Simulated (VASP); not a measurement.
# C in VASP: further runs

C is run at these levels: PBE+D3(BJ); tasks: single point.

All numbers are computed with VASP 6.6.1; they aren't measurements. Logs are shortened: lines on timing, memory, paths and dates and some standing lists are left out, and cuts for length are marked.

## 1. The cell of the first run

The cell holds a disordered packing, 22 atoms: a = 5.918 Å, b = 5.853 Å, c = 6.064 Å, α = 93.73°, β = 95.01°, γ = 87.42°.

## 2. Single point, PBE+D3(BJ)

INCAR

```
SYSTEM = C
ALGO = Normal
EDIFF = 1E-6
ENCUT = 520
GGA = PE
ISIF = 2
ISMEAR = -1
ISYM = 0
IVDW = 12
LASPH = .TRUE.
LCHARG = .FALSE.
LREAL = Auto
LWAVE = .FALSE.
NBANDS = 61
NELM = 60
PREC = Accurate
SIGMA = 0.5817
```

KPOINTS

```
Automatic mesh
0
Gamma
  1 1 1
  0.25 0.25 0.25
```

POSCAR

```
C
1.0
    5.9111080000      0.1283830000     -0.2596240000
    0.1283830000      5.8482670000     -0.1913210000
   -0.2596240000     -0.1913210000      6.0554800000
C
22
Direct
    0.7647167256      0.2204620059     -0.0426126704
    0.4889709822     -0.0163334184      0.0746670250
    0.9336889253      0.7596364166      0.9845410194
    0.2905119630      0.3709036555      0.4251776137
    0.4028677893      0.3595229871      1.0468625847
    0.1881033986      0.7611676273      0.3340657567
    0.0196151588      0.2378277771      0.6808745160
    0.6613173170      0.0189110162     -0.0033473942
    0.0805224525      0.4372662586      0.5779529912
    0.8307649233      0.0243456491      0.5881996714
    0.8866032417      0.3943348077      1.1512433382
    0.5087905971      0.6555364810      0.8277890679
    0.2646365152      0.7929016983      0.7464453250
    0.2682486823      0.3029046628     -0.1790869066
    0.2756238979      0.8771236806      0.5330878409
    0.3053147537      0.8414200947      0.9643928097
    0.2692443014      0.3519472593      0.2068614188
    0.1562725249     -0.2265378867      1.0960202400
    0.0911796549      0.2477157651      0.0806176644
    0.3645108323      0.3385546869      0.6442376792
    0.8621748050      0.1723362205      0.7949666764
    0.8038365113      0.6733885187      1.1022250284
```

Potentials or basis: VASP PAW PBE potentials, release 64 (C).

Run with:

```sh
$ cat potpaw_PBE.64/C/POTCAR > POTCAR
$ mpirun -np 1 vasp_std > vasp.out
```

OUTCAR:

```text
SYSTEM = C
   EDIFF = 1E-6
   ENCUT = 520
   GGA = PE
   ISIF = 2
   ISMEAR = -1
   ISYM = 0
   IVDW = 12
   LASPH = .TRUE.
   LREAL = Auto
   NELM = 60
   PREC = Accurate
 IVDW          = 12

 ion  position               nearest neighbor table
   1  0.765  0.220  0.957-  21 1.20   8 1.40  11 1.64  19 2.02
   2  0.489  0.984  0.075-   8 1.19  16 1.48
   3  0.934  0.760  0.985-  22 1.24  18 1.43
   4  0.291  0.371  0.425-  17 1.32  20 1.38   9 1.63
   5  0.403  0.360  0.047-  17 1.31  14 1.55  19 2.02
   6  0.188  0.761  0.334-  15 1.41  18 1.45
   7  0.020  0.238  0.681-  21 1.29   9 1.43  14 1.68  10 1.75
   8  0.661  0.019  0.997-   2 1.19   1 1.40  21 2.05
   9  0.081  0.437  0.578-   7 1.43   4 1.63  20 1.77  14 1.95
  10  0.831  0.024  0.588-  21 1.48   7 1.75
  11  0.887  0.394  0.151-  19 1.53   1 1.64  22 1.72
  12  0.509  0.656  0.828-  13 1.67  16 1.81
  13  0.265  0.793  0.746-  16 1.34  15 1.42  12 1.67
  14  0.268  0.303  0.821-  20 1.29   5 1.55   7 1.68   9 1.95  19 2.02
  15  0.276  0.877  0.533-   6 1.41  13 1.42
  16  0.305  0.841  0.964-  18 1.33  13 1.34   2 1.48  12 1.81
  17  0.269  0.352  0.207-   5 1.31   4 1.32  19 1.39
  18  0.156  0.773  0.096-  16 1.33   3 1.43   6 1.45
  19  0.091  0.248  0.081-  17 1.39  11 1.53   5 2.02  14 2.02   1 2.02
  20  0.365  0.339  0.644-  14 1.29   4 1.38   9 1.77
  21  0.862  0.172  0.795-   1 1.20   7 1.29  10 1.48   8 2.05
  22  0.804  0.673  0.102-   3 1.24  11 1.72

IMPORTANT INFORMATION: All symmetrisations will be switched off!
NOSYMM: (Re-)initialisation of all symmetry stuff for point group C_1.

----------------------------------------------------------------------------------------

                                     Primitive cell

  volume of cell :     208.6387

  direct lattice vectors                    reciprocal lattice vectors
     5.911108000  0.128383000 -0.259624000     0.169563242 -0.003488083  0.007159687
     0.128383000  5.848267000 -0.191321000    -0.003488083  0.171239496  0.005260710
    -0.259624000 -0.191321000  6.055480000     0.007159687  0.005260710  0.165612852

  length of vectors
     5.918199439  5.852803843  6.064061871     0.169750172  0.171355790  0.165850996

  position of ions in fractional coordinates (direct lattice)
     0.764716726  0.220462006  0.957387330
     0.488970982  0.983666582  0.074667025
     0.933688925  0.759636417  0.984541019
     0.290511963  0.370903656  0.425177614
     0.402867789  0.359522987  0.046862585
     0.188103399  0.761167627  0.334065757
[... 14 lines left out ...]
     0.862174805  0.172336221  0.794966676
     0.803836511  0.673388519  0.102225028

  ion indices of the primitive-cell ions
   primitive index   ion index
                 1           1
                 2           2
                 3           3
                 4           4
                 5           5
                 6           6
[... 14 lines left out ...]
                21          21
                22          22

----------------------------------------------------------------------------------------

 KPOINTS: Automatic mesh

Automatic generation of k-mesh.
 Grid dimensions read from file:
 generate k-points for:    1    1    1

 Generating k-lattice:

  Cartesian coordinates                     Fractional coordinates (reciprocal lattice)
     0.169563242 -0.003488083  0.007159687     1.000000000  0.000000000  0.000000000
    -0.003488083  0.171239496  0.005260710     0.000000000  1.000000000  0.000000000
     0.007159687  0.005260710  0.165612852     0.000000000  0.000000000  1.000000000

  Length of vectors
     0.169750172  0.171355790  0.165850996

  Shift w.r.t. Gamma in fractional coordinates (k-lattice)
     0.250000000  0.250000000  0.250000000

 Subroutine IBZKPT returns following result:
 ===========================================

 Found      1 irreducible k-points:

 Following reciprocal coordinates:
            Coordinates               Weight
  0.250000  0.250000  0.250000      2.000000
[... 27 lines left out ...]
   TEBEG  =    0.0;   TEEND  =   0.0 temperature during run
   PSTRESS=    0.0 pullay stress
   NELECT =      88.0000    total number of electrons
   NUPDOWN=      -1.0000    fix difference up-down
   EMIN   =  10.00;   EMAX   =-10.00  energy-range for DOS
   EFERMI =   0.00;   METHOD = LEGACY
   ISMEAR =    -1;   SIGMA  =   0.58  broadening in eV -4-tet -1-fermi 0-gaus
   EFERMI_NEDOS =   21; number of points for ismear=-14 and -15
   IALGO  =     38    algorithm
   IMIX   =      4    mixing-type and parameters
     AMIX     =   0.40;   BMIX     =  1.00
     AMIX_MAG =   1.60;   BMIX_MAG =  1.00
  volume/ion in A,a.u.               =       9.48        64.00
  Fermi-wavevector in a.u.,A,eV,Ry     =   1.227733  2.320080 20.508461  1.507329
  Thomas-Fermi vector in A             =   2.362686
   LORBIT       =      0    0 simple, 1 ext, 2 COOP (PROOUT), +10 PAW based schemes
   GGA     = PE    functional components
   LHFCALC =     F    Hartree Fock is set to
   AEXX    =    0.0000 exact exchange contribution
   IVDW    =    12    specifies the selected vdW correction
   LEPSILON=     F    determine dielectric tensor
   LRPA    =     F    only Hartree local field effects (RPA)
 non-spin polarized calculation
  energy-cutoff  :      520.00
  volume of cell :      208.64
 maximum number of plane-waves:      5622
 NGX is ok and might be reduce to    48
   NGX = 21   NGY = 21   NGZ = 23

 number of electron      88.0000001 magnetization

 Free energy of the ion-electron system (eV)
  ---------------------------------------------------
  ext. energy  EPLUGINS =         0.00000000
  ---------------------------------------------------
  free energy    TOTEN  =      -154.76120291 eV

  energy without entropy =     -147.87733146  energy(sigma->0) =     -151.31926719

 E-fermi :   3.5157     XC(G=0): -10.1767

 val. band max:        3.4132176692   @ k =   0.2500   0.2500   0.2500
 cond. band min:       3.6268377133   @ k =   0.2500   0.2500   0.2500
 fundamental gap:      0.2136200441
 Fermi energy:         3.5157063261

 k-point     1 :       0.2500    0.2500    0.2500
  band No.  band energies     occupation
      1     -16.4596      2.00000
      2     -15.3664      2.00000
      3     -15.0522      2.00000
      4     -14.5057      2.00000
      5     -13.2101      2.00000
      6     -12.5475      2.00000
[... 48 lines left out ...]
     55       7.1135      0.00411
     56       7.2590      0.00320
 [bands above 56 left out]

------------------------ aborting loop because EDIFF is reached ----------------------------------------

 Edisp (eV)   -3.22576

 E8    (eV) :    -0.9312

  FORCE on cell =-STRESS in cart. coord.  units (eV):
  Direction    XX          YY          ZZ          XY          YZ          ZX
  --------------------------------------------------------------------------------------
  -------------------------------------------------------------------------------------
  Total      48.65021     8.06549    29.51309    15.13527   -12.49045   -31.94575
  in kB     373.59443    61.93645   226.63673   116.22666   -95.91659  -245.31762
  external pressure =      220.72 kB  Pullay stress =        0.00 kB

 VOLUME and BASIS-vectors are now :
 -----------------------------------------------------------------------------
  energy-cutoff  :      520.00
  volume of cell :      208.64
      direct lattice vectors                 reciprocal lattice vectors
     5.911108000  0.128383000 -0.259624000     0.169563242 -0.003488083  0.007159687
     0.128383000  5.848267000 -0.191321000    -0.003488083  0.171239496  0.005260710
    -0.259624000 -0.191321000  6.055480000     0.007159687  0.005260710  0.165612852

 POSITION                                       TOTAL-FORCE (eV/Angst)
 -----------------------------------------------------------------------------------
      4.30007      1.20433      5.55672        -5.781787      2.331291     13.075068
      2.99726      5.80123      0.13700        -7.869538     -3.443698      1.019254
      5.36105      4.37406      5.57413         3.333875      2.309381     -1.088230
      1.65448      2.12509      2.42827        -1.406097      0.890286      6.312627
      2.41539      2.14534      0.11040         1.246034      0.912254     -6.025387
      1.12289      4.41175      1.82847         2.252280      3.365535      1.420947
[... 14 lines left out ...]
      4.91214      0.96646      4.55709         1.393138     -3.461045    -12.821190
      4.81148      4.02180      0.28149        -4.040180     -7.638601      2.863114
 -----------------------------------------------------------------------------------
    total drift:                                0.006618      0.015461      0.000503

  FREE ENERGIE OF THE ION-ELECTRON SYSTEM (eV)
  ---------------------------------------------------
  free  energy   TOTEN  =      -157.9869671854 eV

  energy  without entropy=     -151.1030957342  energy(sigma->0) =     -154.54503146
```

Wall time 26 s (1 thread of AMD EPYC 9R45 (Zen 5), shared host); peak memory 0.27 GiB.

Results:

* Free energy: -157.9870 eV
* Pressure: 22.1 GPa
* Largest force: 14.485 eV/Å
* Dispersion energy per atom: -0.147 eV

Forces on the atoms (eV/Å):
```
C    -5.782   2.331  13.075
C    -7.870  -3.444   1.019
C     3.334   2.309  -1.088
C    -1.406   0.890   6.313
C     1.246   0.912  -6.025
C     2.252   3.366   1.421
C     2.539   1.417  -3.027
C     6.538   2.983  -1.284
C     0.525  -0.370  -1.549
C     1.396   1.461   1.490
C    -1.872  -1.131  -4.047
C    -1.325  -0.619   0.001
C     2.527  -0.125  -5.839
C    -0.095  -1.499   4.091
C    -2.784  -3.606  -2.253
C     4.701   2.676   2.960
C     1.106  -1.993   1.885
C    -3.651   0.050   4.377
C    -3.255   2.987   4.249
C     4.521   2.503  -5.812
C     1.393  -3.461 -12.821
C    -4.040  -7.639   2.863
```

Caveat: the k points lie up to 1.08 Å⁻¹ apart; the atoms stand as in a frame of molecular dynamics.

## 3. Single point, PBE+D3(BJ)

INCAR

```
  PREC = Accurate
  ENCUT = 520
  EDIFF = 1E-7
  ISMEAR = -1
  SIGMA = 0.5817
  LREAL = Auto
  LASPH = T
  NELM = 80
  ALGO = Normal
  ISIF = 2
  LWAVE = F
  LCHARG = F
  GGA = PE
  IVDW = 12
  ISYM = 0
  NBANDS = 61
```

KPOINTS is that of step 2.

POSCAR

```
C
1.0
    5.9111080000      0.1283830000     -0.2596240000
    0.1283830000      5.8482670000     -0.1913210000
   -0.2596240000     -0.1913210000      6.0554800000
C
22
Direct
    0.7602711075      0.1567124872     -0.3777507290
    0.2375035083     -0.2829898669      0.4571642061
    0.6733831805      0.7671420001      1.3580589498
    0.3192340988      0.0533565820      0.6452651265
   -0.1281165894      0.0552839177      0.8705532564
    0.0658945767      0.8501868998      0.8178230993
   -0.0163870314      0.5414159755      0.3764216510
    0.4959078582     -0.1255491000      0.4699509209
    0.1258469725      0.5217680302      0.5461520929
    1.1733479765     -0.1008072712      0.6017535764
    1.0695808010      0.1617318417      0.9896090060
    0.1321032745      0.5142370202      1.0242273976
    0.6701415312      1.3799152332      0.6523303829
    0.5683312778      0.4044336728      0.1728883746
    0.0752183556      0.6379751904      0.7777400870
    0.1265126434      0.7290703062      1.1900099048
    0.5056611805      0.0624240063     -0.1181284057
   -0.1661624661     -0.2717110958      1.2292300854
    0.3064001415      0.1459432113      0.0465941315
    0.4408468285      0.2748516062      1.3076390808
    0.4376836386      0.1281708152      0.5027586493
    0.7031674228      0.2257563055      1.1352642666
```

Potentials or basis: VASP PAW PBE potentials, release 64 (C).

Run with:

```sh
$ cat potpaw_PBE.64/C/POTCAR > POTCAR
$ mpirun -np 1 vasp_std > vasp.out
```

It took 30 s on 1 thread of AMD EPYC 9R45 (Zen 5), shared host; peak memory 0.27 GiB.

It converged, with:

- Free energy: -156.1533 eV
- Pressure: 2.5 GPa
- Largest force: 13.179 eV/Å
- Dispersion energy per atom: -0.142 eV

Forces on the atoms (eV/Å):
```
C     0.114   2.738   3.946
C     1.708   1.215  -3.938
C    -3.475   2.754   1.672
C     1.245   3.138   8.490
C     3.913   0.261  -2.501
C    -2.371   6.643  -4.019
C    -3.899   0.460  -5.431
C     2.513  -3.739  -4.067
C     2.542   0.929   5.395
C    -6.578  -0.043   3.604
C     0.709   2.242   0.024
C    -0.659   2.107  -3.297
C     1.174  -2.573  -0.578
C    -1.265   1.485   2.087
C     0.784 -12.439   4.283
C    -2.204  -2.849   1.110
C    -5.301   1.042   2.946
C     4.293  -2.081   1.369
C     0.156  -0.744   0.255
C    -1.987  -2.522  -1.815
C     7.537   3.393  -9.085
C     1.050  -1.417  -0.451
```

Stress tensor (GPa, compression positive):
```
 3.30  6.40 -8.53
 6.40  7.10  0.60
-8.53  0.60 -2.80
```

Caveat: the k points lie up to 1.08 Å⁻¹ apart; the atoms stand as in a frame of molecular dynamics.

## 4. Single point, PBE+D3(BJ)

INCAR

```
PREC = Accurate
ENCUT = 520
EDIFF = 1E-7
ISMEAR = -1
SIGMA = 0.5817
LREAL = Auto
LASPH = T
NELM = 100
ALGO = Normal
ISIF = 2
LWAVE = F
LCHARG = F
GGA = PE
IVDW = 12
ISYM = 0
NBANDS = 61
```

KPOINTS is that of step 3.

POSCAR

```
C
1.0
    5.9111080000      0.1283830000     -0.2596240000
    0.1283830000      5.8482670000     -0.1913210000
   -0.2596240000     -0.1913210000      6.0554800000
C
22
Direct
    0.5566992798      0.5647001502      0.1791647386
    0.3289068728     -0.5109591835      0.5207861137
    0.4123143358      0.9317434368      1.5210904475
    0.1514093416      0.0503494302      0.9666439989
   -0.3933269252      0.2952465017      1.1239742756
   -0.0531535740      1.0849512048      0.6449125430
   -0.0436931982      0.6133089312      0.6068592540
    0.5501919359     -0.3384963759      0.5101484219
    0.1490041570      0.4524548713      0.6360435793
    1.1039020749      0.1959251946      0.7718656616
    1.0821239403      0.1973871953      1.1582698087
    0.1023155575      0.5562318587      1.1120891176
    0.4571964036      1.6929286855      0.9527454418
    0.7112700963      0.5384552242      0.6839808866
    0.1991888420      0.5447380693      0.8910842800
    0.2182418826      0.6596952278      1.3149438824
    0.2875133021     -0.0609168532      0.3010218315
   -0.0699355013     -0.3003203903      1.3632933257
    0.3645168013     -0.0557191073      0.0006039281
    0.6500156681      0.0322135038      1.5558518544
    0.7419745035      0.2759315135      0.5722480929
    0.4005933033      0.2463356724      1.0816280168
```

Run with:

```sh
$ cat potpaw_PBE.64/C/POTCAR > POTCAR
$ mpirun -np 1 vasp_std > vasp.out
```

Run time: 30 s. Hardware: 1 thread of AMD EPYC 9R45 (Zen 5), shared host; peak memory 0.26 GiB.

The run converged. Its results:

```
Free energy                : -159.0869 eV
Pressure                   : -17.8 GPa
Largest force              : 7.602 eV/Å
Dispersion energy per atom : -0.146 eV
```

Forces on the atoms (eV/Å):
```
C    1.474 -0.158 -1.745
C    1.744  4.602 -5.794
C    6.867 -0.975 -1.541
C   -1.357  5.277 -2.733
C    2.678  5.640  1.887
C   -6.217  2.308 -2.669
C   -3.407 -1.391 -3.080
C   -3.716 -3.304  1.795
C   -0.327  1.091  6.477
C    0.045 -2.878 -1.227
C    1.911 -0.764  1.200
C    1.385 -2.053 -1.861
C   -1.840  0.143  3.301
C    2.551  0.136 -4.837
C    2.240  2.046  3.209
C   -3.973  0.471 -1.465
C   -0.505 -2.922  1.340
C    2.004 -0.747  2.472
C    2.279 -3.576  3.066
C   -0.373  5.578  0.876
C   -0.621 -4.064  2.002
C   -2.842 -4.459 -0.674
```

Stress tensor (GPa, compression positive):
```
 -4.70   6.59   4.71
  6.59 -32.58   4.87
  4.71   4.87 -16.04
```

Caveat: the k points lie up to 1.08 Å⁻¹ apart; the atoms stand as in a frame of molecular dynamics.

## 5. Single point, PBE+D3(BJ)

INCAR

```
SYSTEM = C
ALGO     = Normal         ! electronic algorithm
EDIFF    = 1E-6           ! SCF threshold, eV
ENCUT    = 520            ! plane-wave cutoff, eV
GGA      = PE             ! functional
ISIF     = 2              ! what is computed and relaxed
ISMEAR   = -1             ! smearing method
ISYM     = 0            
IVDW     = 12             ! dispersion correction
LASPH    = .TRUE.         ! aspherical terms in the spheres
LCHARG   = .FALSE.        ! write CHGCAR
LREAL    = Auto         
LWAVE    = .FALSE.        ! write WAVECAR
NBANDS   = 61             ! bands
NELM     = 100            ! most SCF steps
PREC     = Accurate       ! precision mode
SIGMA    = 0.4188         ! smearing width, eV
```

KPOINTS is that of step 4.

POSCAR

```
C
1.0
    5.9111080000      0.1283830000     -0.2596240000
    0.1283830000      5.8482670000     -0.1913210000
   -0.2596240000     -0.1913210000      6.0554800000
C
22
Direct
    0.7571165089      0.5344565413      0.1299671333
    0.0668656322      0.6601684072      0.6023725622
    0.4690941707      0.7497717501      0.4335702844
    0.3571364910     -0.0262718686      0.8721016078
    0.5428211834      0.4351684174      0.2035746570
    1.1281740415      0.0522646861      0.4461047496
    0.8209158000      0.2067580512      0.5925691441
    0.4028580125      0.6478043946      0.6071637910
    0.0011085326      0.4114019735      0.6740812683
    0.0974563110      0.3007565135      0.4577496803
    0.3013908094      0.2102287172     -0.1087171527
    0.1551178609      0.7856895695      0.1435330038
    0.7014662543      0.7306826419      1.0212654337
    0.5023459344      0.5572585704      0.8064801350
    0.1298562985      0.5597026352      1.1194107948
   -0.0299330762      0.6991889341      0.3311224182
    0.2425014684      0.9236425896      0.2838504008
    1.2224706955      0.8799384580      0.6150527188
    0.5195305271      0.8447764366     -0.0413020824
    0.6494124446     -0.0712085774      0.4473358611
    0.6049003400      0.1359859896      0.4661761944
    0.3815394237      0.4227670430     -0.0469800900
```

Run with:

```sh
$ cat potpaw_PBE.64/C/POTCAR > POTCAR
$ mpirun -np 1 vasp_std > vasp.out
```

Run time: 25 s. Hardware: 1 thread of AMD EPYC 9R45 (Zen 5), shared host; peak memory 0.27 GiB.

Results (log left out):

- Free energy: -159.1776 eV
- Pressure: -1.5 GPa
- Largest force: 9.959 eV/Å
- Dispersion energy per atom: -0.145 eV

Forces on the atoms (eV/Å):
```
C    0.960  0.632  3.755
C    0.371  1.474 -3.388
C    3.470  2.243 -2.445
C   -4.610  6.312 -4.115
C    1.463  0.641 -2.011
C    2.694  2.292  1.578
C    0.234  2.854  0.088
C   -1.240 -1.094  0.666
C    0.175 -2.580 -4.138
C   -1.408 -2.452  2.886
C    0.917 -1.703 -0.315
C   -5.388 -6.052 -3.650
C    0.073 -1.094 -0.520
C   -2.514  0.825  0.193
C   -0.317 -0.918 -1.216
C   -1.504 -3.247 -0.272
C    4.338  4.827  4.239
C   -2.602 -0.901  6.260
C    1.420 -1.399 -0.174
C   -1.811 -9.494 -1.524
C    3.645  9.138  1.547
C    1.634 -0.301  2.553
```

Stress tensor (GPa, compression positive):
```
-6.70 -4.62  0.00
-4.62  1.43  8.44
 0.00  8.44  0.79
```

Caveat: the k points lie up to 1.08 Å⁻¹ apart; the atoms stand as in a frame of molecular dynamics.

## 6. The runs side by side

| cell | smearing | pressure (GPa) | largest force (eV/Å) |
| --- | --- | --- | --- |
| as given, atomic positions A | fermi-dirac 0.5817 eV | 22.1 | 14.49 |
| as given, atomic positions B | fermi-dirac 0.5817 eV | 2.5 | 13.18 |
| as given, atomic positions C | fermi-dirac 0.5817 eV | -17.8 | 7.60 |
| as given, atomic positions D | fermi-dirac 0.4188 eV | -1.5 | 9.96 |

Alike in all rows: task single point; level PBE+D3(BJ); potentials or basis VASP PAW PBE potentials, release 64 (C); no spin polarisation; k mesh 1 × 1 × 1, shifted; cutoff (eV) 520.

Caveats: all runs use coarse meshes; the atoms stand as in a frame of molecular dynamics.

Absolute energies hang on the potentials; compare differences alone.
